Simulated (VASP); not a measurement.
## K3Sb (space group Fm-3m): computed properties

All values below come from PBEsol GGA, VASP's PBE PAW potentials (set 64) (plane waves; VASP).

```yaml
space_group: Fm-3m (225)
cell: a = 8.4084 Å, b = 8.4084 Å, c = 8.4084 Å, α = 90.00°, β = 90.00°, γ = 90.00°
volume_per_atom: 37.15 Å^3/atom
band gap (over mesh and band path): 0.80 eV
smallest direct gap (over mesh and band path): 0.80 eV
hill_bulk_modulus: 14.4 GPa
hill_shear_modulus: 7.5 GPa
Poisson's ratio: 0.277
band_edge_character_without_spin_orbit_coupling: direct, Γ to Γ
band_gap_with_spin_orbit_coupling: 0.66 eV
density: 2.67 g/cm³
optical Γ-point spectrum: 60 (×3), 115 (×3), 116 (×3) cm⁻¹
C11: 17.7 GPa
C12: 12.7 GPa
C44: 15.2 GPa
```

Space group Fm-3m (No. 225); a = 8.4084 Å, b = 8.4084 Å, c = 8.4084 Å, α = 90.00°, β = 90.00°, γ = 90.00°

```csv
atom,site,symmetry,x,y,z
K,4b,m-3m,0.5000,0.5000,0.5000
K,8c,-43m,0.2500,0.2500,0.2500
Sb,4a,m-3m,0.0000,0.0000,0.0000
```
(The calculation used a cell of 4 atoms; values per cell refer to that cell.)

Unless said otherwise, spin-orbit coupling is left out, though it shifts the bands of the heavy elements here.

The structure comes from a computed database's K3Sb entry (Fm-3m); how it stands against other phases isn't given here. It was relaxed first. Symmetry was kept, so distortions that lower it aren't found.
